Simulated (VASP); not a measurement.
All values below come from PBE GGA, VASP's PBE PAW potentials (set 64) (plane waves; VASP).

Input for VASP

### KPOINTS
```
Automatic mesh
0
Gamma
5 5 1
0 0 0
```

### POSCAR
```
InBi
1
    4.8196110000     0.0000000000     0.0000000000
   -2.4098050000     4.1739050000     0.0000000000
    0.0000000000     0.0000000000    14.0000000000
In Bi
1 1
Direct
  0.6620860000   0.3305200000   0.4999210000
  0.3379140000   0.6694800000   0.5000790000
```

INCAR:
```
# general
SYSTEM    =  InBi
PREC      =  Accurate
ENCUT     =  300
LREAL     =  .FALSE.
LASPH     =  .TRUE.

# electronic loop
EDIFF     =  1E-8
NELM      =  100
ALGO      =  Normal
LMAXMIX   =  4

# smearing
ISMEAR    =  0
SIGMA     =  0.05

# functional
GGA       =  PE

# ions
IBRION    =  8
NSW       =  1
ISIF      =  2

# output
LWAVE     =  .FALSE.
LCHARG    =  .FALSE.

# other
LEPSILON  =  .FALSE.
```

POTCAR, in this order: In_d Bi_d (PBE.64 set). Program: vasp_std.

Output

File OUTCAR:
```
 ion  position               nearest neighbor table
   1  0.662  0.331  0.500-   2 2.76   2 2.77   2 2.82
   2  0.338  0.669  0.500-   1 2.76   1 2.77   1 2.82
  LATTYP: Found a hexagonal cell.
 ALAT       =     4.8196110000
 C/A-ratio  =     2.9047987483
 Subroutine PRICEL returns:
 Original cell was already a primitive cell.
 Subroutine GETGRP returns: Found  1 space group operations
The static configuration has the point symmetry C_1 .
The dynamic configuration has the point symmetry C_1 .
 Subroutine INISYM returns: Found  1 space group operations
 Subroutine IBZKPT returns following result:
 Found     13 irreducible k-points:

 Following reciprocal coordinates:
            Coordinates               Weight
  0.000000  0.000000  0.000000      1.000000
  0.200000  0.000000  0.000000      2.000000
  0.000000  0.200000  0.000000      2.000000
 -0.200000  0.200000  0.000000      2.000000
  0.400000  0.000000  0.000000      2.000000
  0.000000  0.400000  0.000000      2.000000
 -0.400000  0.400000  0.000000      2.000000
  0.200000  0.200000  0.000000      2.000000
 -0.200000  0.400000  0.000000      2.000000
 -0.400000  0.200000  0.000000      2.000000
  0.400000  0.200000  0.000000      2.000000
 -0.200000 -0.400000  0.000000      2.000000
  0.400000  0.400000  0.000000      2.000000
 Subroutine IBZKPT_HF returns following result:
   k-points           NKPTS =     13   k-points in BZ     NKDIM =     13   number of bands    NBANDS=     18
   number of dos      NEDOS =    301   number of ions     NIONS =      2
   total plane-waves  NPLWV =  62720
   dimension x,y,z NGX =    28 NGY =   28 NGZ =   80
   dimension x,y,z NGXF=    56 NGYF=   56 NGZF=  160
   ions per type =               1   1
   PREC   = accura    normal or accurate (medium, high low for compatibility)
   ISTART =      0    job   : 0-new  1-cont  2-samecut
   ICHARG =      2    charge: 1-file 2-atom 10-const
...
```

OSZICAR:
```
...
 Linear response progress:
  Degree of freedom:   2/  6
       N       E                     dE             d eps       ncg     rms          rms(c)
RMM:   1    -0.234341171900E+00   -0.23434E+00   -0.18218E-01   617   0.464E+00
RMM:   2    -0.234318832128E+00    0.22340E-04   -0.18857E-02   704   0.131E+00    0.129E-01
RMM:   3    -0.234484158198E+00   -0.16533E-03   -0.28748E-03   798   0.484E-01    0.460E-02
RMM:   4    -0.234444371228E+00    0.39787E-04   -0.30898E-04   789   0.184E-01    0.335E-02
RMM:   5    -0.234378661982E+00    0.65709E-04   -0.56816E-05   799   0.720E-02    0.112E-02
RMM:   6    -0.234389754324E+00   -0.11092E-04   -0.85753E-06   797   0.297E-02    0.438E-03
RMM:   7    -0.234401512334E+00   -0.11758E-04   -0.19803E-06   807   0.115E-02    0.212E-03
RMM:   8    -0.234413327746E+00   -0.11815E-04   -0.61088E-07   849   0.563E-03    0.102E-03
RMM:   9    -0.234415428644E+00   -0.21009E-05   -0.80680E-08   860   0.223E-03    0.304E-04
RMM:  10    -0.234416106328E+00   -0.67768E-06    0.62424E-09   843   0.101E-03    0.128E-04
RMM:  11    -0.234415988163E+00    0.11816E-06    0.37868E-07   875   0.496E-04    0.117E-04
RMM:  12    -0.234415701616E+00    0.28655E-06    0.28840E-07   871   0.255E-04    0.284E-05
RMM:  13    -0.234415575518E+00    0.12610E-06    0.18314E-07   880   0.137E-04    0.206E-05
RMM:  14    -0.234415607754E+00   -0.32236E-07    0.92865E-08   862   0.753E-05    0.126E-05
RMM:  15    -0.234415622339E+00   -0.14585E-07    0.11175E-07   866   0.447E-05    0.999E-06
RMM:  16    -0.234415618992E+00    0.33469E-08    0.60770E-08   845   0.258E-05    0.636E-06
 Linear response progress:
  Degree of freedom:   3/  6
       N       E                     dE             d eps       ncg     rms          rms(c)
RMM:   1    -0.238543854860E+00   -0.23854E+00   -0.86029E-02   594   0.472E+00
RMM:   2    -0.242646707292E+00   -0.41029E-02   -0.13649E-02   750   0.794E-01    0.695E-02
RMM:   3    -0.242665078899E+00   -0.18372E-04   -0.94181E-04   790   0.224E-01    0.242E-02
RMM:   4    -0.242626637359E+00    0.38442E-04   -0.83056E-05   828   0.775E-02    0.192E-02
RMM:   5    -0.242609102471E+00    0.17535E-04   -0.13681E-05   767   0.345E-02    0.178E-03
RMM:   6    -0.242600288049E+00    0.88144E-05   -0.22254E-06   826   0.129E-02    0.211E-03
RMM:   7    -0.242598265193E+00    0.20229E-05   -0.44638E-07   810   0.541E-03    0.165E-03
RMM:   8    -0.242594519057E+00    0.37461E-05   -0.18231E-07   856   0.288E-03    0.688E-04
RMM:   9    -0.242593625271E+00    0.89379E-06   -0.41024E-08   870   0.110E-03    0.516E-04
RMM:  10    -0.242592965181E+00    0.66009E-06    0.36652E-08   822   0.690E-04    0.345E-04
RMM:  11    -0.242592785852E+00    0.17933E-06    0.62071E-08   882   0.372E-04    0.344E-04
RMM:  12    -0.242593184465E+00   -0.39861E-06    0.37227E-08   848   0.252E-04    0.228E-04
RMM:  13    -0.242594115185E+00   -0.93072E-06    0.31153E-08   861   0.168E-04    0.847E-05
RMM:  14    -0.242594358521E+00   -0.24334E-06    0.23614E-08   906   0.993E-05    0.109E-04
RMM:  15    -0.242594186035E+00    0.17249E-06    0.16910E-08   874   0.475E-05    0.581E-05
RMM:  16    -0.242594048468E+00    0.13757E-06    0.11869E-08   859   0.327E-05    0.200E-05
RMM:  17    -0.242593973628E+00    0.74841E-07    0.66380E-09   863   0.202E-05    0.540E-06
RMM:  18    -0.242593971348E+00    0.22791E-08    0.74699E-09   704   0.113E-05    0.124E-06
 Linear response progress:
  Degree of freedom:   4/  6
       N       E                     dE             d eps       ncg     rms          rms(c)
RMM:   1    -0.323498572229E+00   -0.32350E+00    0.17344E-01   704   0.809E+00
RMM:   2    -0.334435646077E+00   -0.10937E-01   -0.38946E-02   729   0.150E+00    0.918E-02
RMM:   3    -0.335032472218E+00   -0.59683E-03   -0.41832E-03   792   0.502E-01    0.410E-02
RMM:   4    -0.335037304834E+00   -0.48326E-05   -0.54030E-04   833   0.186E-01    0.158E-02
RMM:   5    -0.335076800083E+00   -0.39495E-04   -0.11098E-04   805   0.849E-02    0.485E-03
RMM:   6    -0.335073882361E+00    0.29177E-05   -0.15896E-05   830   0.276E-02    0.294E-03
RMM:   7    -0.335071464771E+00    0.24176E-05   -0.25578E-06   839   0.124E-02    0.100E-03
RMM:   8    -0.335069210397E+00    0.22544E-05   -0.57753E-07   836   0.501E-03    0.109E-03
RMM:   9    -0.335066077711E+00    0.31327E-05   -0.91650E-08   825   0.210E-03    0.561E-04
RMM:  10    -0.335063021091E+00    0.30566E-05   -0.68699E-08   820   0.104E-03    0.115E-04
RMM:  11    -0.335063126159E+00   -0.10507E-06   -0.14731E-08   845   0.436E-04    0.107E-04
RMM:  12    -0.335063063142E+00    0.63017E-07   -0.47233E-09   823   0.255E-04    0.240E-05
RMM:  13    -0.335063055504E+00    0.76379E-08    0.11863E-08   835   0.132E-04    0.153E-05
 Linear response progress:
  Degree of freedom:   5/  6
       N       E                     dE             d eps       ncg     rms          rms(c)
RMM:   1    -0.323770047690E+00   -0.32377E+00    0.15912E-01   705   0.803E+00
RMM:   2    -0.334740325731E+00   -0.10970E-01   -0.39449E-02   728   0.151E+00    0.975E-02
RMM:   3    -0.335326376854E+00   -0.58605E-03   -0.41852E-03   793   0.503E-01    0.430E-02
RMM:   4    -0.335350124264E+00   -0.23747E-04   -0.48661E-04   829   0.185E-01    0.165E-02
RMM:   5    -0.335401153562E+00   -0.51029E-04   -0.10641E-04   799   0.847E-02    0.521E-03
RMM:   6    -0.335395751731E+00    0.54018E-05   -0.88078E-06   822   0.276E-02    0.304E-03
RMM:   7    -0.335393958841E+00    0.17929E-05   -0.23836E-06   831   0.127E-02    0.119E-03
RMM:   8    -0.335392558938E+00    0.13999E-05   -0.42332E-07   825   0.497E-03    0.118E-03
RMM:   9    -0.335388158207E+00    0.44007E-05   -0.19866E-07   815   0.227E-03    0.213E-04
RMM:  10    -0.335387730422E+00    0.42779E-06   -0.95027E-08   849   0.102E-03    0.186E-04
RMM:  11    -0.335387690608E+00    0.39815E-07   -0.23189E-09   887   0.474E-04    0.236E-04
RMM:  12    -0.335387687396E+00    0.32118E-08   -0.17311E-08   833   0.243E-04    0.272E-04
 Linear response progress:
  Degree of freedom:   6/  6
       N       E                     dE             d eps       ncg     rms          rms(c)
RMM:   1    -0.342358721426E+00   -0.34236E+00    0.60082E-01   708   0.947E+00
RMM:   2    -0.353113804639E+00   -0.10755E-01   -0.31367E-02   732   0.115E+00    0.338E-02
RMM:   3    -0.353412958327E+00   -0.29915E-03   -0.25052E-03   782   0.350E-01    0.206E-02
RMM:   4    -0.353488201724E+00   -0.75243E-04   -0.23305E-04   805   0.119E-01    0.753E-03
RMM:   5    -0.353548119159E+00   -0.59917E-04   -0.40456E-05   802   0.464E-02    0.214E-03
RMM:   6    -0.353551521930E+00   -0.34028E-05   -0.53130E-06   817   0.160E-02    0.128E-03
RMM:   7    -0.353558152392E+00   -0.66305E-05   -0.89627E-07   836   0.614E-03    0.305E-04
RMM:   8    -0.353556493656E+00    0.16587E-05   -0.15556E-07   822   0.237E-03    0.165E-04
RMM:   9    -0.353555613192E+00    0.88046E-06   -0.32193E-08   813   0.102E-03    0.669E-05
RMM:  10    -0.353555241736E+00    0.37146E-06   -0.11316E-08   827   0.485E-04    0.456E-05
RMM:  11    -0.353555252200E+00   -0.10464E-07   -0.60740E-09   821   0.227E-04    0.289E-05
RMM:  12    -0.353555116761E+00    0.13544E-06   -0.37129E-09   830   0.139E-04    0.148E-05
RMM:  13    -0.353555153401E+00   -0.36640E-07   -0.12376E-09   835   0.682E-05    0.963E-06
RMM:  14    -0.353555099664E+00    0.53737E-07    0.18414E-10   811   0.343E-05    0.415E-06
RMM:  15    -0.353555096683E+00    0.29808E-08   -0.27612E-10   816   0.220E-05    0.210E-06
 Linear response finished
```

OUTCAR:
```
------------------------ aborting loop because EDIFF is reached ----------------------------------------

   1 f  =    5.400434 THz    33.931928 2PiTHz  180.139089 cm-1    22.334391 meV
             X         Y         Z           dx          dy          dz
      2.394508  1.379559  6.998894     0.326469   -0.733074    0.000120
      0.015298  2.794346  7.001106    -0.243232    0.544847   -0.000126

   2 f  =    5.115475 THz    32.141479 2PiTHz  170.633885 cm-1    21.155896 meV
             X         Y         Z           dx          dy          dz
      2.394508  1.379559  6.998894     0.734102    0.327520   -0.000003
      0.015298  2.794346  7.001106    -0.543461   -0.241816    0.000086

   3 f  =    0.006802 THz     0.042736 2PiTHz    0.226878 cm-1     0.028129 meV
             X         Y         Z           dx          dy          dz
      2.394508  1.379559  6.998894    -0.016676   -0.024706   -0.596757
      0.015298  2.794346  7.001106    -0.022668   -0.033422   -0.800850

   4 f/i=    0.004567 THz     0.028696 2PiTHz    0.152342 cm-1     0.018888 meV
             X         Y         Z           dx          dy          dz
      2.394508  1.379559  6.998894    -0.492699   -0.332003    0.027617
      0.015298  2.794346  7.001106    -0.665932   -0.448762    0.037501

   5 f/i=    0.008454 THz     0.053118 2PiTHz    0.281996 cm-1     0.034963 meV
             X         Y         Z           dx          dy          dz
      2.394508  1.379559  6.998894    -0.333889    0.494466   -0.011123
      0.015298  2.794346  7.001106    -0.448898    0.664953   -0.015058

   6 f/i=    2.707820 THz    17.013732 2PiTHz   90.323136 cm-1    11.198637 meV
             X         Y         Z           dx          dy          dz
      2.394508  1.379559  6.998894    -0.000119    0.000017    0.801869
      0.015298  2.794346  7.001106    -0.000127   -0.000276   -0.597499

 ELASTIC MODULI CONTR FROM IONIC RELAXATION (kBar)
 Direction    XX          YY          ZZ          XY          YZ          ZX
 --------------------------------------------------------------------------------
 XX         -38.3934     45.1683      0.4667      6.3363     -0.0817      0.0196
 YY          45.1683    -56.0922     -0.6076      3.7205      0.0945      0.0080
 ZZ           0.4667     -0.6076     -0.0068      0.1447      0.0010      0.0004
 XY           6.3363      3.7205      0.1447    -43.3269      0.0196     -0.1204
 YZ          -0.0817      0.0945      0.0010      0.0196     -0.0002      0.0001
 ZX           0.0196      0.0080      0.0004     -0.1204      0.0001     -0.0003
 --------------------------------------------------------------------------------
```
(Selected blocks of OUTCAR.)

OUTCAR:
```
 val. band max:       -2.2579078581   @ k =  -0.2000  -0.4000   0.0000

 cond. band min:      -1.4292415031   @ k =   0.2000   0.0000   0.0000


 Fermi energy:        -2.2347927336

 k-point     1 :       0.0000    0.0000    0.0000
  band No.  band energies     occupation
      1     -24.5025      2.00000
      2     -24.5001      2.00000
      3     -24.3219      2.00000
      4     -24.3153      2.00000
      5     -24.3146      2.00000
      6     -17.0497      2.00000
      7     -17.0066      2.00000
      8     -17.0002      2.00000
      9     -16.9222      2.00000
     10     -16.9208      2.00000
     11     -13.1762      2.00000
     12      -4.0603      2.00000
     13      -3.7415      2.00000
     14      -2.9661      2.00000
     15      -2.7872      2.00000
     16       1.3634      0.00000
     17       1.3747      0.00000
     18       1.5892      0.00000

 k-point     2 :       0.2000    0.0000    0.0000
  band No.  band energies     occupation
      1     -24.5040      2.00000
      2     -24.5029      2.00000
      3     -24.3222      2.00000
      4     -24.3156      2.00000
      5     -24.3125      2.00000
      6     -17.0611      2.00000
      7     -16.9902      2.00000
      8     -16.9816      2.00000
      9     -16.9244      2.00000
     10     -16.9218      2.00000
     11     -12.9728      2.00000
     12      -5.9061      2.00000
     13      -3.4507      2.00000
     14      -3.4310      2.00000
     15      -1.4292      0.00000
     16       1.4053      0.00000
     17       1.5707      0.00000
     18       1.8996      0.00000

 k-point     3 :       0.0000    0.2000    0.0000
  band No.  band energies     occupation
      1     -24.5067      2.00000
      2     -24.5014      2.00000
      3     -24.3220      2.00000
      4     -24.3156      2.00000
      5     -24.3123      2.00000
      6     -17.0528      2.00000
      7     -16.9922      2.00000
      8     -16.9827      2.00000
      9     -16.9261      2.00000
...
```

At this cut-off the stress carries a Pulay error, which pulls relaxed volumes low. The cell holds a wide vacuum, so values per volume refer to the whole cell. Unless said otherwise, spin-orbit coupling is left out, though it shifts the bands of the heavy elements here.

The cell is a hypothetical, nearly flat InBi sheet with vacuum. Its atoms are slightly displaced and were not relaxed (largest force 0.31 eV/Å), so the frequencies are not those of an equilibrium structure. The imaginary mode at 90 cm-1 moves In and Bi in opposite directions out of the plane, towards a buckled sheet. On this mesh the sheet is metallic: band 15 is filled at the first k-point and empty at the second, so the printed band edges do not mark a gap.
